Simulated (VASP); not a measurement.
# HfTeO in VASP: a series of runs

Runs on HfTeO. Level: PBE. Tasks: single point.

Program: VASP 6.6.1. These are calculated values, not measurements. Logs are shortened: lines on timing, memory, paths and dates and some standing lists are left out, and cuts for length are marked.

## 1. The cell of the first run

The cell holds a slab with vacuum, 3 atoms: a = 3.546 Å, b = 3.546 Å, c = 30.314 Å, α = 90.00°, β = 90.00°, γ = 120.00°.

## 2. Single point, PBE

File INCAR:

```
SYSTEM = HfTeO
  ALGO = Normal
  DIPOL = 0.5 0.5 0.297
  EDIFF = 1E-6
  ENCUT = 520
  GGA = PE
  GGA_COMPAT = .False.
  IDIPOL = 3
  ISIF = 2
  ISMEAR = -1
  LASPH = .True.
  LCHARG = .False.
  LDIPOL = .True.
  LREAL = .False.
  LWAVE = .False.
  NBANDS = 18
  NELM = 120
  NELMDL = -8
  PREC = Accurate
  SIGMA = 0.02
```

File KPOINTS:

```
Automatic mesh
0
Gamma
  6 6 1
  0 0 0.5
```

File POSCAR:

```
HfTeO
1.0
    3.5463613789      0.0000000000      0.0000000000
   -1.7731806895      3.0712390451      0.0000000000
    0.0000000000      0.0000000000     30.3139584112
Hf O Te
1 1 1
Direct
    0.0000000000      0.0000000000      0.3105598205
    0.3333333333      0.6666666667      0.3346118416
    0.6666666667      0.3333333333      0.2455071346
```

Potentials or basis: VASP PAW PBE potentials, release 64 (Hf_pv, O, Te).

Run with:

```sh
$ cat potpaw_PBE.64/Hf_pv/POTCAR potpaw_PBE.64/O/POTCAR potpaw_PBE.64/Te/POTCAR > POTCAR
$ mpirun -np 1 vasp_std > vasp.out
```

OUTCAR:

```text
SYSTEM = HfTeO
   EDIFF = 1E-6
   ENCUT = 520
   GGA = PE
   ISIF = 2
   ISMEAR = -1
   LASPH = .True.
   LREAL = .False.
   NELM = 120
   NELMDL = -8
   PREC = Accurate

 ion  position               nearest neighbor table
   1  0.000  0.000  0.311-   2 2.17   2 2.17   2 2.17   3 2.84   3 2.84   3 2.84
   2  0.333  0.667  0.335-   1 2.17   1 2.17   1 2.17
   3  0.667  0.333  0.246-   1 2.84   1 2.84   1 2.84

  LATTYP: Found a hexagonal cell.
 ALAT       =     3.5463613789
 C/A-ratio  =     8.5479045062

  Lattice vectors:

 A1 = (   3.5463613789,   0.0000000000,   0.0000000000)
 A2 = (  -1.7731806895,   3.0712390451,   0.0000000000)
 A3 = (   0.0000000000,   0.0000000000,  30.3139584112)

Analysis of symmetry for initial positions (statically):
=====================================================================
 Subroutine PRICEL returns:
 Original cell was already a primitive cell.

 Routine SETGRP: Setting up the symmetry group for a
 hexagonal supercell.

 Subroutine GETGRP returns: Found  6 space group operations
 (whereof  6 operations were pure point group operations)
 out of a pool of 24 trial point group operations.

The static configuration has the point symmetry C_3v.

Analysis of symmetry for dynamics (positions and initial velocities):
=====================================================================
 Subroutine PRICEL returns:
 Original cell was already a primitive cell.

 Routine SETGRP: Setting up the symmetry group for a
 hexagonal supercell.

 Subroutine GETGRP returns: Found  6 space group operations
 (whereof  6 operations were pure point group operations)
 out of a pool of 24 trial point group operations.

The dynamic configuration has the point symmetry C_3v.

 Subroutine INISYM returns: Found  6 space group operations
 (whereof  6 operations are pure point group operations),
 and found     1 'primitive' translations

----------------------------------------------------------------------------------------

                                     Primitive cell

  volume of cell :     330.1713

  direct lattice vectors                    reciprocal lattice vectors
     3.546361379  0.000000000  0.000000000     0.281979159  0.162800744  0.000000000
    -1.773180689  3.071239045  0.000000000     0.000000000  0.325601487  0.000000000
     0.000000000  0.000000000 30.313958411     0.000000000  0.000000000  0.032988104

  length of vectors
     3.546361379  3.546361379 30.313958411     0.325601487  0.325601487  0.032988104

  position of ions in fractional coordinates (direct lattice)
     0.000000000  0.000000000  0.310559821
     0.333333333  0.666666667  0.334611842
     0.666666667  0.333333333  0.245507135

  ion indices of the primitive-cell ions
   primitive index   ion index
                 1           1
                 2           2
                 3           3

----------------------------------------------------------------------------------------

 KPOINTS: Automatic mesh

Automatic generation of k-mesh.
 Grid dimensions read from file:
 generate k-points for:    6    6    1

 Generating k-lattice:

  Cartesian coordinates                     Fractional coordinates (reciprocal lattice)
     0.046996527  0.027133457  0.000000000     0.166666667  0.000000000  0.000000000
     0.000000000  0.054266914  0.000000000     0.000000000  0.166666667  0.000000000
     0.000000000  0.000000000  0.032988104     0.000000000  0.000000000  1.000000000

  Length of vectors
     0.054266914  0.054266914  0.032988104

  Shift w.r.t. Gamma in fractional coordinates (k-lattice)
     0.000000000  0.000000000  0.500000000

 Subroutine IBZKPT returns following result:
 ===========================================

 Found      7 irreducible k-points:

 Following reciprocal coordinates:
            Coordinates               Weight
  0.000000  0.000000  0.500000      1.000000
  0.166667  0.000000  0.500000      6.000000
  0.333333  0.000000  0.500000      6.000000
  0.500000  0.000000  0.500000      3.000000
  0.166667  0.166667  0.500000      6.000000
  0.333333  0.166667  0.500000     12.000000
  0.333333  0.333333  0.500000      2.000000
   k-points           NKPTS =      7   k-points in BZ     NKDIM =      7   number of bands    NBANDS=     18
   number of dos      NEDOS =    301   number of ions     NIONS =      3
   total plane-waves  NPLWV = 188160
   dimension x,y,z NGX =    28 NGY =   28 NGZ =  240
   dimension x,y,z NGXF=    56 NGYF=   56 NGZF=  480
   ions per type =               1   1   1
   NGX,Y,Z   is equivalent  to a cutoff of  13.13, 13.13, 13.16 a.u.
   NGXF,Y,Z  is equivalent  to a cutoff of  26.25, 26.25, 26.32 a.u.
 SYSTEM =  HfTeO
   PREC   = accura    normal or accurate (medium, high low for compatibility)
   ISTART =      0    job   : 0-new  1-cont  2-samecut
   ICHARG =      2    charge: 1-file 2-atom 10-const
   ISPIN  =      1    spin polarized calculation?
   LNONCOLLINEAR =      F non collinear calculations
   LSORBIT =      F    spin-orbit coupling
   LASPH  =      T    aspherical Exc in radial PAW
   ENCUT  =  520.0 eV  38.22 Ry    6.18 a.u.   6.59  6.59 56.36*2*pi/ulx,y,z
   NELM   =    120;   NELMIN=  2; NELMDL= -8     # of ELM steps
   EDIFF  = 0.1E-05   stopping-criterion for ELM
   LREAL  =      F    real-space projection
   EDIFFG = 0.1E-04   stopping-criterion for IOM
   NSW    =      0    number of steps for IOM
   IBRION =     -1    ionic relax: 0-MD 1-quasi-New 2-CG
   NFREE  =      0    steps in history (QN), initial steepest desc. (CG)
   ISIF   =      2    stress and relaxation
   ISYM   =      2    0-nonsym 1-usesym 2-fastsym
   POTIM  = 0.5000    time-step for ionic-motion
   TEBEG  =    0.0;   TEEND  =   0.0 temperature during run
   PSTRESS=    0.0 pullay stress
   NELECT =      22.0000    total number of electrons
   NUPDOWN=      -1.0000    fix difference up-down
   EMIN   =  10.00;   EMAX   =-10.00  energy-range for DOS
   EFERMI =   0.00;   METHOD = LEGACY
   ISMEAR =    -1;   SIGMA  =   0.02  broadening in eV -4-tet -1-fermi 0-gaus
   EFERMI_NEDOS =   21; number of points for ismear=-14 and -15
   IALGO  =     38    algorithm
   IMIX   =      4    mixing-type and parameters
     AMIX     =   0.40;   BMIX     =  1.00
     AMIX_MAG =   1.60;   BMIX_MAG =  1.00
  volume/ion in A,a.u.               =     110.06       742.70
  Fermi-wavevector in a.u.,A,eV,Ry     =   0.663696  1.254204  5.993266  0.440493
  Thomas-Fermi vector in A             =   1.737155
   LORBIT       =      0    0 simple, 1 ext, 2 COOP (PROOUT), +10 PAW based schemes
   GGA     = PE    functional components
   LHFCALC =     F    Hartree Fock is set to
   AEXX    =    0.0000 exact exchange contribution
   IVDW    =     0    specifies the selected vdW correction
   LEPSILON=     F    determine dielectric tensor
   LRPA    =     F    only Hartree local field effects (RPA)
 non-spin polarized calculation
  energy-cutoff  :      520.00
  volume of cell :      330.17
 maximum number of plane-waves:      9004
 NGX is ok and might be reduce to    28
   NGX = 13   NGY = 13   NGZ =113

 dipolmoment           0.000000      0.000000      0.000025 electrons x Angstroem

 number of electron      21.9999999 magnetization

 dipolmoment           0.000000      0.000000     -0.073525 electrons x Angstroem

 Free energy of the ion-electron system (eV)
  ---------------------------------------------------
  ext. energy  EPLUGINS =         0.00000000
  ---------------------------------------------------
  free energy    TOTEN  =       -23.52607822 eV

  energy without entropy =      -23.52092700  energy(sigma->0) =      -23.52350261

 E-fermi :  -1.1309     XC(G=0):  -2.2597

 val. band max:       -2.0758328592   @ k =   0.1667   0.0000   0.5000
 cond. band min:      -1.1214229990   @ k =   0.0000   0.0000   0.5000
 fundamental gap:      0.9544098602
 Fermi energy:        -1.1309390559

 k-point     1 :       0.0000    0.0000    0.5000
  band No.  band energies     occupation
      1     -33.9495      2.00000
      2     -33.8110      2.00000
      3     -33.8110      2.00000
      4     -21.6539      2.00000
      5     -14.2417      2.00000
      6      -8.0599      2.00000
      7      -8.0599      2.00000
      8      -7.7003      2.00000
      9      -5.2624      2.00000
     10      -1.1214      0.76649
     11      -1.1214      0.76649
     12      -0.6968      0.00000
     13      -0.4843      0.00000
     14      -0.4843      0.00000
     15      -0.1025      0.00000
     16       1.2799      0.00000
     17       1.6442      0.00000
     18       2.1055      0.00000

 k-point     2 :       0.1667    0.0000    0.5000
  band No.  band energies     occupation
      1     -33.9418      2.00000
      2     -33.8861      2.00000
      3     -33.8263      2.00000
      4     -21.5357      2.00000
      5     -13.9626      2.00000
      6      -8.3181      2.00000
      7      -7.8670      2.00000
      8      -7.4003      2.00000
      9      -4.8172      2.00000
     10      -3.3252      2.00000
     11      -2.0758      2.00000
     12      -0.8746      0.00001
     13       0.1039      0.00000
     14       0.4033      0.00000
     15       0.5642      0.00000
     16       1.7299      0.00000
     17       2.1047      0.00000
     18       2.2369      0.00000

 k-point     3 :       0.3333    0.0000    0.5000
  band No.  band energies     occupation
      1     -34.0508      2.00000
      2     -33.9066      2.00000
      3     -33.8568      2.00000
      4     -21.3254      2.00000
      5     -13.1907      2.00000
      6      -8.4323      2.00000
      7      -7.4926      2.00000
      8      -7.0693      2.00000
      9      -5.7762      2.00000
     10      -4.3141      2.00000
     11      -2.8306      2.00000
     12      -1.1026      0.39054
     13       0.0457      0.00000
     14       0.9378      0.00000
     15       1.7560      0.00000
     16       2.0878      0.00000
     17       2.9594      0.00000
     18       3.0722      0.00000

 k-point     4 :       0.5000    0.0000    0.5000
  band No.  band energies     occupation
      1     -34.1248      2.00000
      2     -33.8949      2.00000
      3     -33.8719      2.00000
      4     -21.2337      2.00000
      5     -12.5852      2.00000
      6      -8.6985      2.00000
      7      -7.3178      2.00000
      8      -7.0958      2.00000
      9      -6.3067      2.00000
     10      -4.4760      2.00000
     11      -3.0508      2.00000
     12      -1.0503      0.03483
     13      -0.0525      0.00000
     14       1.1495      0.00000
     15       2.1651      0.00000
     16       2.7291      0.00000
     17       2.8045      0.00000
     18       3.5704      0.00000

 k-point     5 :       0.1667    0.1667    0.5000
  band No.  band energies     occupation
      1     -34.0004      2.00000
      2     -33.9120      2.00000
      3     -33.8630      2.00000
      4     -21.3730      2.00000
      5     -13.4279      2.00000
      6      -8.3070      2.00000
      7      -7.6975      2.00000
      8      -7.1083      2.00000
      9      -5.1180      2.00000
     10      -4.2438      2.00000
     11      -3.2961      2.00000
     12      -0.8746      0.00001
     13       0.2530      0.00000
     14       0.5782      0.00000
     15       1.4230      0.00000
     16       2.2156      0.00000
     17       2.5523      0.00000
     18       2.6823      0.00000

 k-point     6 :       0.3333    0.1667    0.5000
  band No.  band energies     occupation
      1     -34.0887      2.00000
      2     -33.9107      2.00000
      3     -33.8942      2.00000
      4     -21.2272      2.00000
      5     -12.6346      2.00000
      6      -8.3097      2.00000
      7      -7.4919      2.00000
      8      -7.1105      2.00000
      9      -6.0942      2.00000
     10      -4.4639      2.00000
     11      -4.0626      2.00000
     12      -0.9884      0.00160
     13       0.0697      0.00000
     14       0.8995      0.00000
     15       1.9419      0.00000
     16       2.5598      0.00000
     17       3.3304      0.00000
     18       3.9969      0.00000

 k-point     7 :       0.3333    0.3333    0.5000
  band No.  band energies     occupation
      1     -34.0689      2.00000
      2     -33.9760      2.00000
      3     -33.8892      2.00000
      4     -21.1768      2.00000
      5     -12.3030      2.00000
      6      -7.8823      2.00000
      7      -7.6994      2.00000
      8      -7.3192      2.00000
      9      -5.7243      2.00000
     10      -5.3005      2.00000
     11      -4.6367      2.00000
     12      -0.9000      0.00002
     13       0.0171      0.00000
     14       0.5368      0.00000
     15       2.1993      0.00000
     16       3.4914      0.00000
     17       3.4989      0.00000
     18       5.0012      0.00000

------------------------ aborting loop because EDIFF is reached ----------------------------------------

 vacuum level on the upper side and lower side of the slab       (xc-potential included)        -0.608         0.594

  FORCE on cell =-STRESS in cart. coord.  units (eV):
  Direction    XX          YY          ZZ          XY          YZ          ZX
  --------------------------------------------------------------------------------------
  -------------------------------------------------------------------------------------
  Total       -0.0534817     -0.0534817      0.7524819      0.0000000      0.0000000      0.0000000
  in kB       -0.2595236     -0.2595236      3.6514672      0.0000000      0.0000000      0.0000000
  external PRESSURE =       1.0441400 kB  Pullay stress =       0.0000000 kB

 VOLUME and BASIS-vectors are now :
 -----------------------------------------------------------------------------
  energy-cutoff  :      520.00
  volume of cell :      330.17
      direct lattice vectors                 reciprocal lattice vectors
     3.546361379  0.000000000  0.000000000     0.281979159  0.162800744  0.000000000
    -1.773180689  3.071239045  0.000000000     0.000000000  0.325601487  0.000000000
     0.000000000  0.000000000 30.313958411     0.000000000  0.000000000  0.032988104

 POSITION                                       TOTAL-FORCE (eV/Angst)
 -----------------------------------------------------------------------------------
      0.00000      0.00000      9.41430         0.000000      0.000000      0.342337
     -0.00000      2.04749     10.14341        -0.000000     -0.000000      0.037791
      1.77318      1.02375      7.44229        -0.000000      0.000000     -0.380127
 -----------------------------------------------------------------------------------
    total drift:                               -0.000000      0.000000      0.000176

  FREE ENERGIE OF THE ION-ELECTRON SYSTEM (eV)
  ---------------------------------------------------
  free  energy   TOTEN  =       -23.5260782182 eV

  energy  without entropy=      -23.5209269954  energy(sigma->0) =      -23.52350261

 vacuum level on the upper side and lower side of the slab         1.249         2.470
```

Run time: 2.4 min. Hardware: 1 thread of Intel Xeon 8481C, shared host; peak memory 0.46 GiB.

What came out:

```
Free energy            : -23.5261 eV
Largest force          : 0.380 eV/Å
Band gap on the k mesh : 0.02 eV (least direct gap 0.42 eV)
```

Forces in eV/Å, atoms in the order of the input:
```
Hf   0.000  0.000  0.342
O    0.000  0.000  0.038
Te   0.000  0.000 -0.380
```

Caveat: the smearing spreads over this small gap; semilocal functionals underestimate gaps, and a narrow one can read as zero; spin-orbit coupling is left out, which moves the levels of the heavy elements.

## 3. Single point, PBE

File INCAR:

```
PREC = Accurate
ENCUT = 520
EDIFF = 1E-6
ISMEAR = 0
SIGMA = 0.001
LREAL = False
LASPH = True
NELM = 120
ALGO = Normal
ISIF = 2
LWAVE = False
LCHARG = False
LDIPOL = True
IDIPOL = 3
DIPOL = 0.5 0.5 0.297
GGA = PE
NBANDS = 18
GGA_COMPAT = False
NELMDL = -8
```

File KPOINTS:

```
Automatic mesh
0
Gamma
  6 6 1
```

POSCAR is that of step 2.

Potentials or basis: VASP PAW PBE potentials, release 64 (Hf_pv, O, Te).

Run with:

```sh
$ cat potpaw_PBE.64/Hf_pv/POTCAR potpaw_PBE.64/O/POTCAR potpaw_PBE.64/Te/POTCAR > POTCAR
$ mpirun -np 1 vasp_std > vasp.out
```

Run time: 2 min. Hardware: 1 thread of Intel Xeon (Emerald Rapids), shared host; peak memory 0.46 GiB.

The run converged. Its results:

```
Free energy            : -23.5214 eV
Largest force          : 0.325 eV/Å
Band gap on the k mesh : zero (filled and empty bands touch)
```

Forces in eV/Å, atoms in the order of the input:
```
Hf   0.000  0.000  0.303
O    0.000  0.000  0.023
Te   0.000  0.000 -0.325
```

Levels at points of the mesh, in eV from the Fermi level:
```
           k point  band 7  band 8  band 9  band 10  band 11  band 12  band 13  band 14  band 15  band 16
(0.00, 0.00, 0.00)   -6.97   -6.60   -4.15     0.00     0.00     0.41     0.62     0.62     0.99     2.37
(0.50, 0.00, 0.00)   -6.22   -5.99   -5.20    -3.36    -1.93     0.05     1.05     2.25     3.28     3.84
```

Caveat: spin-orbit coupling is left out, which moves the levels of the heavy elements.

The gap in the log of VASP goes by the Fermi energy; the results here count the filled bands.